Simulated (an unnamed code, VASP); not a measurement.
# Cross-check of Os2Au (Os-Au-Os stack, (100) layers) between VASP and the unnamed code

One calculation is typed for both programs; each brings its own data sets. How far apart do they land? The structure shown is the end of the unnamed-code relaxation below.

Method: plane waves, with VASP 6.6.1 beside it; PBE, in the unnamed code.

**1. The starting structure**

The cell holds 3 atoms: 2 Os and 1 Au. Its edges and angles: a = 2.578 Å, b = 2.578 Å, c = 31.960 Å, α = 90.0°, β = 90.0°, γ = 90.0°. It derives from Os2Au. Vacuum lies along c. The height across the vacuum is the one that the program set for its solve, not the one typed.

**2. The unnamed code: relaxation, PBE**

The unnamed code runs on its PAW soft_1 files.

This run makes the geometry at which the two programs are then compared.

input.yaml

```yaml
crystal:
  lattice:
    - [2.885, 0.0, 0.0]
    - [0.0, 2.885, 0.0]
    - [0.0, 0.0, 15.08]
  atoms:
    - { symbol: Os, position: [0.0, 0.0, 0.36472149] }
    - { symbol: Au, position: [0.5, 0.5, 0.5] }
    - { symbol: Os, position: [0.0, 0.0, 0.63527851] }
  periodic: [true, true, false]
kpoints:
  mp_grid: { grid: [8, 8, 1] }
hamiltonian:
  xc: pbe
  pseudopotentials: { kind: paw, paw: { folder: soft_1 } }
scf:
  occupations: { method: gaussian, width: 0.1 }
output:
  forces: true
  stress: true
  eigenvalues: true
relax:
  adjacent_minimum: "off"
  f_tol: 0.05
  max_steps: 80
  cell: { stress_2d_tol: 0.02 }
```

The run is started by

```sh
$ dft run input.yaml --threads 4 --pin off --max-ram 12288MiB --backend cpu --events-out ev --progress --plain --runs-dir out
```

Numbers of over 12 decimals in the logs are rounded to 6 here.

Log:

```text
Warning: crystal.periodic: the lattice vector that does not repeat stood 0.000° off the slab's normal, 15.080 Å along it as the deck builds it. The run solves the slab on a vector along the normal, 31.960 Å long, with every atom where it was (on the deck's vector they left 11.00 Å outside them, and the widest stretch free of ions among them is 2.04 Å). A fractional position that the run reports is one of the run's ce [...]
The last accepted step is kept in <dir> (removed where the run ends without a failure and the disk answers)
crystal.periodic: the lattice vector that does not repeat stood 0.000° off the slab's normal, 15.080 Å along it as the deck builds it. The run solves the slab on a vector along the normal, 31.960 Å long, with every atom where it was (on the deck's vector they left 11.00 Å outside them, and the widest stretch free of ions among them is 2.04 Å). A fractional position that the run reports is one of the run's cell, which [...]
Engine: dft, aarch64-unknown-linux-gnu
Pseudopotentials: kind: paw
Pseudopotential: Os, paw, valence charge 16, recommended cutoff 420 eV (normal), soft_1/Os.paw
Pseudopotential: Au, paw, valence charge 19, recommended cutoff 420 eV (normal), soft_1/Au.paw
Functional definition: PBE
  parameter kappa = 0.804
  parameter beta = 0.066725
  exchange = pbe_x(kappa = kappa, mu = beta*pi^2/3)
  correlation = pbe_c(beta = beta)
Crystal: 3 atoms, lattice volume = 266.010 Å³
Basis set: ecut = 420 eV, 5175 PW (Γ), exchange–correlation on 40×40×432 points (8 copies of the dense FFT grid, shifted against one another)
Bands: 31, of which v1, the nominal top of the filled ones, is band 26 counted from 1 (25 counted from 0)
Symmetry: 16 space group operations
Space group: P4/mmm (ITA 123), of the structure as read, at distance tolerance 6.4e-5 Å
k-points: 15 of 64
Non-local potential: Os, projectors of the file, l = 0: 3, l = 1: 2, l = 2: 2, l = 3: 1
Non-local potential: Au, projectors of the file, l = 0: 3, l = 1: 2, l = 2: 2, l = 3: 1
PAW form: soft (Blöchl's): semilocal exchange-correlation on the pseudo side does not see the compensation charge
PAW one-centre angular grid: Os, 590 points (default); XC on 64 Gauss nodes
PAW one-centre angular grid: Au, 590 points (default); XC on 64 Gauss nodes
Initial density: superposition of atomic densities (neutral atoms: chi_scale 0, normalization atom)
Initial wavefunctions: pseudopotential atomic-orbital guess
Functional: x = pbe(κ = 0.804, μ = 0.219515), c = pbe(β = 0.066725)
SCF iter   1: F=—  HF=-35918.792821 eV  |F-HF|=—  |Δ(HF+E_count)|=         —  Δρ=6.19e-2  dr2=2.45e1  ethr=3.10e-3  ⟨swp⟩=14.4  Hψ=3387  notcnv=0
preconditioner: auto → LDOS  [metal: Δε(μ)=0.095 eV  Ē_g=4.779 eV  σ=0.100 eV  W_gap=0.43  n_scr=20 (ndim 8)  ℏωp=11.8 eV  f_vac=0.738  D(μ)=5.01/eV (n_scr^D=18)  β→1.0]
SCF iter   2: F=—  HF=-35917.832341 eV  |F-HF|=—  |Δ(HF+E_count)|=   9.60e-1  Δρ=3.52e-2  dr2=6.82e0  ethr=3.10e-3  ⟨swp⟩=3.9  Hψ=1341  notcnv=0  defer=8
[...]
iter 1 solved again at ethr=1.72e-5 eV; its pass at ethr=3.10e-3 eV (dr2=8.80e-3 eV) is discarded
SCF iter   1: F=—  HF=-35918.139050 eV  |F-HF|=—  |Δ(HF+E_count)|=         —  Δρ=1.12e-3  dr2=8.66e-3  ethr=1.72e-5  ⟨swp⟩=4.8  Hψ=3745  notcnv=0
preconditioner: auto → LDOS  [insulator: Δε(μ)=0.121 eV  Ē_g=6.227 eV  σ=0.100 eV  W_gap=0.58  n_scr=20 (ndim 8)  ℏωp=13.2 eV  f_vac=0.723  D(μ)=3.11/eV (n_scr^D=16)  ε∞_Penn≈5.5  β→1.0]
SCF iter   2: F=—  HF=-35918.138427 eV  |F-HF|=—  |Δ(HF+E_count)|=   6.23e-4  Δρ=1.07e-3  dr2=4.88e-3  ethr=1.70e-5  ⟨swp⟩=2.8  Hψ=757  notcnv=0
SCF iter   3: F=—  HF=-35918.137749 eV  |F-HF|=—  |Δ(HF+E_count)|=   6.77e-4  Δρ=1.25e-4  dr2=4.54e-5  ethr=9.58e-6  ⟨swp⟩=2.8  Hψ=731  notcnv=0
SCF iter   4: F=—  HF=-35918.137724 eV  |F-HF|=—  |Δ(HF+E_count)|=   2.53e-5  Δρ=2.92e-5  dr2=1.83e-6  ethr=8.91e-8  ⟨swp⟩=4.3  Hψ=1238  notcnv=0
SCF iter   5: F=-35918.137726 eV  HF=-35918.137725 eV  |F-HF|=2.28e-7  |Δ(HF+E_count)|=   1.56e-6  Δρ=9.94e-6  dr2=2.98e-7  ethr=5.88e-10  ⟨swp⟩=15.0  Hψ=3305  notcnv=0
SCF 5 converged in 5 iterations: F = -35918.137726 eV  dr2 = 2.98e-7
relax step   5: F+E_penalty+E_count = -35918.13772573 eV  Δ(F+E_penalty+E_count) = -1.048e-2 eV  max|allowed force component| = 6.122e-2 eV/Å  Δτ_max = 0.0082 Å  P = -1.419 N/m  Ω = 213.329 Å³  energy of the carried Pulay correction = +3.760e-3 eV  fix = [c, alpha, beta]  reactions: c +0.000 N/m  (5 SCF iters, dr2 threshold 3.00e-7 eV, accepted)
[...]
relax step   6: F+E_penalty+E_count = -35918.13950916 eV  Δ(F+E_penalty+E_count) = -1.783e-3 eV  max|allowed force component| = 1.135e-3 eV/Å  Δτ_max = 0.0057 Å  P = -0.012 N/m  Ω = 212.368 Å³  energy of the carried Pulay correction = +3.836e-3 eV  fix = [c, alpha, beta]  reactions: c +0.000 N/m  (5 SCF iters, dr2 threshold 3.00e-7 eV, accepted)
[...]
relax step   7: F+E_penalty+E_count = -35918.13558386 eV  Δ(F+E_penalty+E_count) = +3.925e-3 eV  max|allowed force component| = 8.151e-4 eV/Å  Δτ_max = 0.0000 Å  P = -0.008 N/m  Ω = 212.368 Å³  fix = [c, alpha, beta]  reactions: c +0.000 N/m  stress off target by 7.54e-3 N/m on what of the cell is left free  SCF on the basis re-selected at this cell (its energy is not comparable with the rows above)  (8 SCF iters)
basis re-selected at this cell: Δ(F+E_penalty+E_count) = +3.925e-3 eV, ΔP = +0.004 N/m vs the last step (what re-selecting the basis moved, of the pressure what is left beyond the Pulay correction that the steps carried, after the strain that the cell walked since its last selection, with what the two solves' SCF thresholds leave and, on support functions, any second-order correction that the steps lacked; it is no measure of the basis error at this ecutwfc). The dense FFT grid was sized anew with the basis: this SCF ran on 18×18×216 points, the steps before it on 20×20×216, so part of this shift can come from that change (see relax.cell in the input reference). [rest of the remark cut]
SCF converged after 8 iterations
Free energy (F): -35918.135584 eV
Harris-Foulkes:  -35918.135584 eV  (|F-HF|=8.00e-11)
Internal energy: -35918.119096 eV  (E = F + TS)
E sigma→0 (E₀):  -35918.127340 eV
Entropy (-TS):   -0.016488 eV (-5.496 meV/atom)
Fermi energy:    -5.705652 eV
--- Per-component energies (eV) ---
  E_band       = -1843.455854
  E_kinetic    = 1556.096369
  E_local      = -210051.115062  (includes V_loc(G=0)·N_el)
  E_nonlocal   = 494.373049
  E_hartree    = 103900.136919
  E_xc         = -678.372010
  E_vxc        = -747.660891  (∫ρ·V_xc dr)
  E_paw        = -27826.046645  (= ΣΔE_a)
  E_vpaw       = -895.425824  (= ΣTr[D̂ρ^β])
  E_aug_tail   = 0.002580  (compensation charges beyond the density's cutoff)
  E_ewald      = 96686.805703
  E_smearing   = -0.016488  (= −TS)
  E_closure    = -0.000000  (closes the sum)
  Σ components = -35918.135584   (vs F -35918.135584, Δ=0.00e0)
--- Forces (eV/Å), atoms counted from 1 ---
  atom   1  Os    -0.00000000     0.00000000     0.00081511
  atom   2  Au     0.00000000     0.00000000     0.00000000
  atom   3  Os    -0.00000000     0.00000000    -0.00081511
  max |Σ_I F_I| component: 1.59e-27 eV/Å
--- 2D stress c σ (N/m, compression-positive) ---
       -0.007538       0.000000       0.000000
        0.000000      -0.007538       0.000000
        0.000000       0.000000       0.000000
  P = ½ c Tr σ = -0.0075 N/m
--- Band table (eV; the first three rows and the last of 15) ---
  k-point 0: bands = [... 22 lower, -7.8896, -6.7458, -5.5287, -5.0479, -5.0479, -4.6546, -4.6546, -3.3601, ... 1 higher]
  k-point 1: bands = [... 22 lower, -8.0965, -7.0917, -6.6883, -4.9364, -4.8770, -4.6349, -3.9036, -3.8793, ... 1 higher]
  k-point 2: bands = [... 22 lower, -8.2598, -7.4740, -6.8192, -5.0692, -4.9761, -4.6737, -4.5559, -4.3754, ... 1 higher]
  k-point 14: bands = [... 22 lower, -6.3031, -5.8594, -5.1568, -1.2246, -1.2246, -1.0704, -1.0702, 2.0264, ... 1 higher]
--- Relaxed structure (6 steps of the walk, 6 accepted, 1 SCFs on fresh bases) ---
  F+E_penalty+E_count = -35918.13558386 eV   max|allowed force component| = 8.151e-4 eV/Å   (the final SCF, on the basis selected at the relaxed cell)
  cell:  # Å, volume = 212.3680 Å³
    - [2.577752, 0, 0.0]
    - [0, 2.577752, 0.0]
    - [0.0, 0.0, 31.9599997232]
  atoms:
    - { symbol: Os, position: [0, 0, 0.163613] }
    - { symbol: Au, position: [0.500000, 0.500000, 0.235920] }
    - { symbol: Os, position: [0, 0, 0.308227] }
```

Elapsed: 15 s, on 4 threads of Arm Neoverse V2, shared host; peak memory 0.6 GiB.

In the SCF lines HF is the Harris–Foulkes energy and dr2 the Hartree energy of the density residual, in eV; the loop may stop once dr2 is under the threshold and the program's other checks hold. Hψ counts applications of the Hamiltonian.

**3. VASP: single point, PBE**

The same cell, functional, mesh and smearing now go to VASP, with its own data sets.

Lines of VASP's logs that name or quote its potential files are left out.

INCAR

```
PREC = Accurate ; ENCUT = 520
EDIFF = 1E-6 ; ISMEAR = 0
SIGMA = 0.1 ; LREAL = False
LASPH = True ; NELM = 80
ALGO = Normal ; ISIF = 2
LWAVE = False ; LCHARG = False
LDIPOL = True ; IDIPOL = 3
DIPOL = 0.5 0.5 0.236 ; GGA = PE
NBANDS = 20
```

POSCAR

```
Os2Au
1.0
    2.5777522345      0.0000000000      0.0000000000
    0.0000000000      2.5777522345      0.0000000000
    0.0000000000      0.0000000000     31.9599997232
Os Au
2 1
Direct
    0.0000000000      0.0000000000      0.1636127831
    0.0000000000      0.0000000000      0.3082270207
    0.5000000000      0.5000000000      0.2359199019
```

KPOINTS

```
Automatic mesh
0
Gamma
  8 8 1
```

The projector-augmented-wave data sets are Os and Au (PBE family, release 64).

The run is started by

```sh
$ mpirun -np 1 vasp_std > vasp.out
```

Log:

```text
[banner, memory and clock lines left out]
POSCAR found type information on POSCAR OsAu
 POSCAR found :  2 types and       3 ions
 LDA part: xc-table for (Slater+PW92), standard interpolation
 POSCAR, INCAR and KPOINTS ok, starting setup
 FFT: planning ... GRIDC
 FFT: planning ... GRID_SOFT
 FFT: planning ... GRID
 WAVECAR not read
 entering main loop
N       E                     dE             d eps       ncg     rms          rms(c)
DAV:   1     0.189762120495E+03    0.18976E+03   -0.98666E+03   600   0.102E+03
DAV:   2    -0.495396981023E+01   -0.19472E+03   -0.17570E+03   832   0.269E+02
DAV:   3    -0.219060526162E+02   -0.16952E+02   -0.15947E+02   764   0.748E+01
DAV:   4    -0.224191240385E+02   -0.51307E+00   -0.48871E+00   752   0.141E+01
DAV:   5    -0.224340188702E+02   -0.14895E-01   -0.14748E-01   808   0.206E+00    0.193E+01
DAV:   6    -0.211376860587E+02    0.12963E+01   -0.50416E+00   660   0.200E+01    0.142E+01
DAV:   7    -0.210875897301E+02    0.50096E-01   -0.26201E+00   792   0.173E+01    0.251E+00
DAV:   8    -0.208943130895E+02    0.19328E+00   -0.19267E+00   728   0.144E+01    0.340E+00
DAV:   9    -0.208665381516E+02    0.27775E-01   -0.98474E-02   696   0.297E+00    0.115E+00
DAV:  10    -0.208564139006E+02    0.10124E-01   -0.34028E-02   744   0.187E+00    0.327E-01
DAV:  11    -0.208567943503E+02   -0.38045E-03   -0.48093E-03   712   0.534E-01    0.133E-01
DAV:  12    -0.208568557208E+02   -0.61370E-04   -0.11265E-03   772   0.375E-01    0.636E-02
DAV:  13    -0.208568379537E+02    0.17767E-04   -0.14340E-04   700   0.128E-01    0.583E-02
DAV:  14    -0.208568348897E+02    0.30640E-05   -0.45921E-05   748   0.677E-02    0.223E-02
DAV:  15    -0.208568426213E+02   -0.77316E-05   -0.61028E-06   656   0.186E-02    0.442E-03
DAV:  16    -0.208568521256E+02   -0.95043E-05   -0.40625E-07   436   0.503E-03    0.197E-03
DAV:  17    -0.208568650068E+02   -0.12881E-04   -0.39385E-07   444   0.516E-03    0.213E-03
DAV:  18    -0.208568737745E+02   -0.87677E-05   -0.20788E-07   392   0.377E-03    0.339E-03
DAV:  19    -0.208568857403E+02   -0.11966E-04   -0.13289E-07   396   0.186E-03    0.177E-03
DAV:  20    -0.208568886738E+02   -0.29335E-05   -0.50589E-08   400   0.189E-03    0.724E-04
DAV:  21    -0.208568902159E+02   -0.15420E-05   -0.56940E-08   428   0.161E-03    0.640E-04
DAV:  22    -0.208568904717E+02   -0.25586E-06   -0.10316E-08   420   0.584E-04
   1 F= -.20856890E+02 E0= -.20848496E+02  d E =-.167881E-01
```

From OUTCAR (step 3):

```text
 ion  position               nearest neighbor table
   1  0.000  0.000  0.164-   3 2.94   3 2.94   3 2.94   3 2.94
   2  0.000  0.000  0.308-   3 2.94   3 2.94   3 2.94   3 2.94
   3  0.500  0.500  0.236-   1 2.94   1 2.94   1 2.94   1 2.94   2 2.94   2 2.94   2 2.94   2 2.94

----------------------------------------------------------------------------------------

  volume of cell :     212.3680

  direct lattice vectors                    reciprocal lattice vectors
     2.577752235  0.000000000  0.000000000     0.387934879  0.000000000  0.000000000
     0.000000000  2.577752235  0.000000000     0.000000000  0.387934879  0.000000000
     0.000000000  0.000000000 31.959999723     0.000000000  0.000000000  0.031289112

 Following reciprocal coordinates:
            Coordinates               Weight
  0.000000  0.000000  0.000000      1.000000
  0.125000  0.000000  0.000000      4.000000
  0.250000  0.000000  0.000000      4.000000
  0.375000  0.000000  0.000000      4.000000
  0.500000  0.000000  0.000000      2.000000
  0.125000  0.125000  0.000000      4.000000
  0.250000  0.125000  0.000000      8.000000
  0.375000  0.125000  0.000000      8.000000
  0.500000  0.125000  0.000000      4.000000
  0.250000  0.250000  0.000000      4.000000
  0.375000  0.250000  0.000000      8.000000
  0.500000  0.250000  0.000000      4.000000
  0.375000  0.375000  0.000000      4.000000
  0.500000  0.375000  0.000000      4.000000
  0.500000  0.500000  0.000000      1.000000
   k-points           NKPTS =     15   k-points in BZ     NKDIM =     15   number of bands    NBANDS=     20
   number of dos      NEDOS =    301   number of ions     NIONS =      3
   total plane-waves  NPLWV =  96000
   dimension x,y,z NGX =    20 NGY =   20 NGZ =  240
   dimension x,y,z NGXF=    40 NGYF=   40 NGZF=  480
   ions per type =               2   1
[...]
band No.  band energies     occupation
      1     -11.5225      2.00000
      2      -9.6015      2.00000
      3      -9.4391      2.00000
      4      -9.2377      2.00000
      5      -7.1727      2.00000
      6      -6.8732      2.00000
      7      -6.8539      2.00000
      8      -6.3989      2.00000
      9      -6.2567      2.00000
     10      -5.3784      2.00000
     11      -4.3486      2.00000
     12      -3.8144      2.00000
     13      -3.6875      2.00000
     14      -2.4068      0.64088
     15      -1.9192      0.00000
     16      -1.2707      0.00000
     17      -1.1872      0.00000
     18      -0.9238      0.00000
     19       0.8863      0.00000
     20       3.4575      0.00000

 k-point     7 :       0.2500    0.1250    0.0000
  band No.  band energies     occupation
      1     -10.4852      2.00000
      2      -9.0531      2.00000
      3      -8.9316      2.00000
      4      -8.2469      2.00000
      5      -7.0138      2.00000
      6      -6.8158      2.00000
      7      -6.5619      2.00000
      8      -6.0938      2.00000
      9      -5.4062      2.00000
     10      -5.0935      2.00000
     11      -4.7286      2.00000
     12      -4.0216      2.00000
     13      -3.4615      2.00000
     14      -2.5334      1.81461
     15      -2.3502      0.20558
     16      -2.1066      0.00000
     17      -2.0344      0.00000
     18      -0.3592      0.00000
     19       2.4640      0.00000
     20       4.2037      0.00000

 k-point     8 :       0.3750    0.1250    0.0000
  band No.  band energies     occupation
      1      -9.7135      2.00000
      2      -9.3900      2.00000
      3      -8.4765      2.00000
      4      -7.6339      2.00000
      5      -6.9986      2.00000
      6      -6.6592      2.00000
      7      -6.4938      2.00000
      8      -5.4560      2.00000
      9      -5.3625      2.00000
     10      -4.8045      2.00000
     11      -4.4695      2.00000
     12      -3.5908      2.00000
     13      -2.7232      1.99994
     14      -2.2871      0.03082
     15      -1.8069      0.00000
     16      -1.8008      0.00000
     17      -1.4985      0.00000
     18       0.6194      0.00000
     19       3.7973      0.00000
     20       4.2892      0.00000

 k-point     9 :       0.5000    0.1250    0.0000
  band No.  band energies     occupation
      1      -9.6222      2.00000
      2      -9.4454      2.00000
      3      -8.2641      2.00000
      4      -7.8079      2.00000
      5      -7.1652      2.00000
      6      -6.6009      2.00000
      7      -6.1857      2.00000
      8      -5.5375      2.00000
      9      -5.0788      2.00000
     10      -4.5754      2.00000
     11      -4.5383      2.00000
     12      -3.5803      2.00000
     13      -2.5418      1.85084
     14      -2.1189      0.00001
     15      -1.6232      0.00000
     16      -0.2855      0.00000
     17       0.0121      0.00000
     18       0.7191      0.00000
     19       4.0190      0.00000
     20       4.8276      0.00000

------------------------ aborting loop because EDIFF is reached ----------------------------------------

 vacuum level on the upper side and lower side of the slab       (xc-potential included)        -0.010        -0.010

  FORCE on cell =-STRESS in cart. coord.  units (eV):
  Direction    XX          YY          ZZ          XY          YZ          ZX
  --------------------------------------------------------------------------------------
  augment    99.33517    99.33517   102.61024     0.00000    -0.00000    -0.00000
  -------------------------------------------------------------------------------------
  Total       -0.1493488     -0.1493488     -0.0434433      0.0000000      0.0000000      0.0000000
  in kB       -1.1267387     -1.1267387     -0.3277514      0.0000000      0.0000000      0.0000000
  external PRESSURE =      -0.8604096 kB  Pullay stress =       0.0000000 kB

 VOLUME and BASIS-vectors are now :
 -----------------------------------------------------------------------------
  energy-cutoff  :      520.00
  volume of cell :      212.37
      direct lattice vectors                 reciprocal lattice vectors
     2.577752235  0.000000000  0.000000000     0.387934879  0.000000000  0.000000000
     0.000000000  2.577752235  0.000000000     0.000000000  0.387934879  0.000000000
     0.000000000  0.000000000 31.959999723     0.000000000  0.000000000  0.031289112

 POSITION                                       TOTAL-FORCE (eV/Angst)
 -----------------------------------------------------------------------------------
      0.00000      0.00000      5.22906        -0.000000      0.000000      0.000577
      0.00000      0.00000      9.85094         0.000000      0.000000     -0.000577
      1.28888      1.28888      7.54000         0.000000      0.000000      0.000000
 -----------------------------------------------------------------------------------
    total drift:                                0.000000      0.000000     -0.000006

  FREE ENERGIE OF THE ION-ELECTRON SYSTEM (eV)
  ---------------------------------------------------
  free  energy   TOTEN  =       -20.8568904717 eV

  energy  without entropy=      -20.8401023253  energy(sigma->0) =      -20.84849640

 vacuum level on the upper side and lower side of the slab         3.265         3.265

[... 6 further parts left out ...]
```

The run ends at a pressure of -0.09 GPa, with forces up to 5.8e-4 eV/Å.

**4. Side by side**

Known differences besides the potentials themselves: the unnamed code cuts the interaction across the vacuum, VASP repeats the sheet with a dipole correction (LDIPOL); the data sets hold 51 valence electrons in the unnamed code (on its PAW soft_1 files) and 27 in VASP; the cutoff is 420 eV in the unnamed code and 520 eV in VASP. Total energies have different zeros and are not compared.

Where the cell holds vacuum, a pressure given here is an average over it and none of the material.

**5. Results**

| Property | Result |
| --- | --- |
| r.m.s. force difference (single point, PBE) | 0.11 meV/Å |

**Reading.** The r.m.s. force difference is 0.11 meV/Å (single point, PBE), within the 12 meV/Å picked in this series as the mark of a large difference. The data sets hold unlike numbers of valence electrons (51 in the unnamed code and 27 in VASP), so part of the differences may come from the potentials. Such differences can come from data sets, numerical settings and the points named under the comparisons, not from the functional's error against experiment.

[Lines on the potential files, build, host, timing and source positions are cut from VASP's logs without a mark.]

[Logs are printed without paths, hosts, clocks, repeated set-up lines and the standing remarks that a program may print on its own settings, such as how far it seeks lower states.]

[Hosts, paths, dates, database ids (printed as entryN), source tags and the programs' standing remarks are cut or masked in the printed files.]

[VASP runs that did not converge can be left out without a line of their own.]
